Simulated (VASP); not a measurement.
VASP runs on GaAs (space group F-43m) share one base input (PBE GGA, plane waves, VASP's PBE PAW potentials (set 64)) and change the settings named in each case.

POSCAR:
```
GaAs
1
    0.0000000000     2.9346040000     2.9346040000
    2.9346040000     0.0000000000     2.9346040000
    2.9346040000     2.9346040000     0.0000000000
Ga As
1 1
Direct
  0.0000000000   0.0000000000   0.0000000000
  0.2500000000   0.2500000000   0.2500000000
```

File KPOINTS:
```
kpoints
0
gamma
  7 7 7
```

INCAR:
```
! general
SYSTEM   =  GaAs
PREC     =  Accurate
ENCUT    =  300   ! plane-wave cut-off (eV)
LREAL    =  .FALSE.   ! projection in real space or not
LASPH    =  .TRUE.   ! aspherical one-centre terms

! electronic loop
EDIFF    =  1E-6   ! SCF stop (eV)
NELM     =  100
ALGO     =  Normal
LMAXMIX  =  4

! smearing
ISMEAR   =  0
SIGMA    =  0.2

! functional
GGA      =  PE

! ions
ISIF     =  2

! output
LWAVE    =  .FALSE.
LCHARG   =  .FALSE.
```

POTCAR, in this order: Ga_d As (PBE.64 set). Program: vasp_std.

```csv
change,E(σ→0) (eV/atom),pressure (GPa),−TS (eV)
base run,-4.1175,-3.21,-0.0012
"GGA removed, POTCAR Ga_d As (LDA.64 set)",-4.7340,-7.30,-0.0012
"GGA_COMPAT = .FALSE., LNONCOLLINEAR = .TRUE., LSORBIT = .TRUE., MAGMOM = 0.0 0.0 0.0 0.0 0.0 0.0, program vasp_ncl",___,___,___
KPOINTS 5×5×5 Γ-centred mesh,-4.0935,-2.99,-0.0025
```

Task: Complete the blanks.

Result: 
- GGA_COMPAT = .FALSE., LNONCOLLINEAR = .TRUE., LSORBIT = .TRUE., MAGMOM = 0.0 0.0 0.0 0.0 0.0 0.0, program vasp_ncl, E(σ→0) (eV/atom): -4.1266
- GGA_COMPAT = .FALSE., LNONCOLLINEAR = .TRUE., LSORBIT = .TRUE., MAGMOM = 0.0 0.0 0.0 0.0 0.0 0.0, program vasp_ncl, pressure (GPa): -3.23
- GGA_COMPAT = .FALSE., LNONCOLLINEAR = .TRUE., LSORBIT = .TRUE., MAGMOM = 0.0 0.0 0.0 0.0 0.0 0.0, program vasp_ncl, −TS (eV): -0.0010

Energies of different potentials or functionals have different zeros. At this cut-off the stress carries a Pulay error, which pulls relaxed volumes low.

The structure comes from a computed database's GaAs entry; how it stands against other phases isn't given here. The cell was not relaxed at this level, and it may have been scaled.
